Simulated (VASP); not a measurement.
A convergence study with VASP on RuAl (CsCl type): a few settings are varied, all else stays as given below, so the limit is that of these other settings. The cell's lengths are 1 % over those of the tabulated start and one atom is moved, so it is off equilibrium.

```
CELL_PARAMETERS angstrom
      3.01990     0.00000     0.00000
      0.00000     3.01990     0.00000
      0.00000     0.00000     3.01990
ATOMIC_POSITIONS crystal
  Al 0.50000 0.50000 0.50000
  Ru 0.02007 0.00000 0.00000
```

All values below come from PBE GGA, VASP's PBE PAW potentials (set 64) (plane waves; VASP 6.6.1). The last row used: ADDGRID = .TRUE., 500 eV cut-off, 14×14×14 Γ-centred mesh, first-order Methfessel-Paxton smearing of 0.10 eV, potentials Al Ru_pv.

```
setting                                         E (eV/atom)  pressure (GPa)  largest force (eV/Å)  plane waves
----------------------------------------------  -----------  --------------  --------------------  -----------
ADDGRID = unset, ENCUT = 200, PREC = Low         (withheld)      (withheld)                 0.394          184
ADDGRID = unset, ENCUT = 200, PREC = Normal         -6.9549          -47.39                 0.397          184
ADDGRID = .TRUE., ENCUT = 200, PREC = Normal        -6.9549          -47.38                 0.394          184
ADDGRID = unset, ENCUT = 200, PREC = Accurate       -6.9449          -49.01                 0.401          184
ADDGRID = .TRUE., ENCUT = 200, PREC = Accurate      -6.9449          -49.00                 0.401          184
ADDGRID = unset, ENCUT = 300, PREC = Low            -7.1156           -3.20                 0.426          341
ADDGRID = unset, ENCUT = 300, PREC = Normal         -7.1161           -3.28                 0.424          341
ADDGRID = .TRUE., ENCUT = 300, PREC = Normal        -7.1161           -3.28                 0.425          341
ADDGRID = unset, ENCUT = 300, PREC = Accurate       -7.1161           -3.28                 0.425          341
ADDGRID = .TRUE., ENCUT = 300, PREC = Accurate      -7.1161           -3.28                 0.425          341
ADDGRID = unset, ENCUT = 400, PREC = Low            -7.1164           -3.31                 0.424          516
ADDGRID = unset, ENCUT = 400, PREC = Normal         -7.1169           -3.38                 0.423          516
ADDGRID = .TRUE., ENCUT = 400, PREC = Normal        -7.1169           -3.38                 0.423          516
ADDGRID = unset, ENCUT = 400, PREC = Accurate       -7.1169           -3.38                 0.423          516
ADDGRID = .TRUE., ENCUT = 400, PREC = Accurate      -7.1169           -3.38                 0.423          516
ADDGRID = unset, ENCUT = 500, PREC = Low            -7.1182           -2.88                 0.429          739
ADDGRID = unset, ENCUT = 500, PREC = Normal         -7.1179           -2.92                 0.423          739
ADDGRID = .TRUE., ENCUT = 500, PREC = Normal        -7.1179           -2.91                 0.423          739
ADDGRID = unset, ENCUT = 500, PREC = Accurate       -7.1179           -2.91                 0.422          739
ADDGRID = .TRUE., ENCUT = 500, PREC = Accurate      -7.1179           -2.91                 0.422          739
```

Complete the blanks.

- ADDGRID = unset, ENCUT = 200, PREC = Low, E (eV/atom): -6.9548
- ADDGRID = unset, ENCUT = 200, PREC = Low, pressure (GPa): -47.30

Left out are rungs that failed or repeat a setting and relaxations that didn't move; long series are thinned to 24 rows.

The compound is RuAl in the CsCl type structure. The cell was not relaxed at this level, it is distorted from the ideal structure. The electron count is odd and the run is not spin-polarised, which forces a metal.
